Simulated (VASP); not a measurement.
Here is the system:

```
CELL_PARAMETERS angstrom
      1.24514    -2.15665     0.00000
      1.24514     2.15665     0.00000
      0.00000     0.00000     4.02320
ATOMIC_POSITIONS crystal
  Co 0.33333 0.66667 0.25000
  Co 0.66667 0.33333 0.75000
```
Starting moments (μB, in the order of the record's atoms Co Co): 1.6 1.6.

Calculation: PBE GGA, VASP's PBE PAW potentials (set 64) (plane waves; VASP). Run with 480 eV cut-off, 24×24×12 Γ-centred mesh, first-order Methfessel-Paxton smearing of 0.10 eV, potentials Co.

Each row applies one change to this cell, which was relaxed at other settings and keeps the small stress of the first row; at a fixed cut-off the stress holds a Pulay part, so it need not integrate to ΔE exactly. Stress is in GPa, positive when the cell is compressed.

```
change                             ΔE (meV/atom)    σxx    σyy     σzz  largest shear component, with its sign (GPa)  largest force (eV/Å)  moment (μB)
---------------------------------  -------------  -----  -----  ------  --------------------------------------------  --------------------  -----------
none                                         0.0   0.53   0.53    0.34                                          0.00                 0.000         3.22
uniaxial strain of +0.5 % along z            0.2  -0.04  -0.04   -1.63                                          0.00                 0.000         3.23
uniaxial strain of -0.5 % along z            0.5   1.11   1.11    2.39                                          0.00                 0.000         3.21
uniaxial strain of +1.0 % along z            1.1  -0.60  -0.60   -3.55                                          0.00                 0.000         3.24
uniaxial strain of -1.0 % along z            1.6   1.71   1.71    4.51                                          0.00                 0.000         3.20
uniaxial strain of +1.5 % along z            2.6  -1.14  -1.14   -5.41                                          0.00                 0.000         3.25
uniaxial strain of -1.5 % along z            3.5   2.33   2.33    6.72                                          0.00                 0.000         3.19
uniaxial strain of +2.0 % along z            4.7  -1.66  -1.66   -7.22                                          0.00                 0.000         3.25
uniaxial strain of -2.0 % along z              ?      ?      ?       ?                                             ?                     ?            ?
uniaxial strain of +2.5 % along z            7.4  -2.15  -2.15   -8.95                                          0.00                 0.000         3.26
uniaxial strain of -2.5 % along z            9.6   3.64   3.64   11.44                                          0.00                 0.000         3.17
uniaxial strain of +3.0 % along z           10.7  -2.62  -2.62  -10.56                                          0.00                 0.000         3.27
uniaxial strain of -3.0 % along z              ?      ?      ?       ?                                             ?                     ?            ?
```

Problem. What belongs in the gaps?

Solution. 
- uniaxial strain of -3.0 % along z, ΔE (meV/atom): 13.9
- uniaxial strain of -3.0 % along z, σxx: 4.37
- uniaxial strain of -3.0 % along z, σyy: 4.37
- uniaxial strain of -3.0 % along z, σzz: 13.96
- uniaxial strain of -3.0 % along z, largest shear component, with its sign (GPa): 0.00
- uniaxial strain of -3.0 % along z, largest force (eV/Å): 0.000
- uniaxial strain of -3.0 % along z, moment (μB): 3.16
- uniaxial strain of -2.0 % along z, ΔE (meV/atom): 6.2
- uniaxial strain of -2.0 % along z, σxx: 2.97
- uniaxial strain of -2.0 % along z, σyy: 2.97
- uniaxial strain of -2.0 % along z, σzz: 9.03
- uniaxial strain of -2.0 % along z, largest shear component, with its sign (GPa): 0.00
- uniaxial strain of -2.0 % along z, largest force (eV/Å): 0.000
- uniaxial strain of -2.0 % along z, moment (μB): 3.18

Failed runs are left out, and for metals the shear rows, which the mesh's noise covers.

The compound is Co in the hcp structure. The spin order is the one that the start imposed; others were not tried in this run.
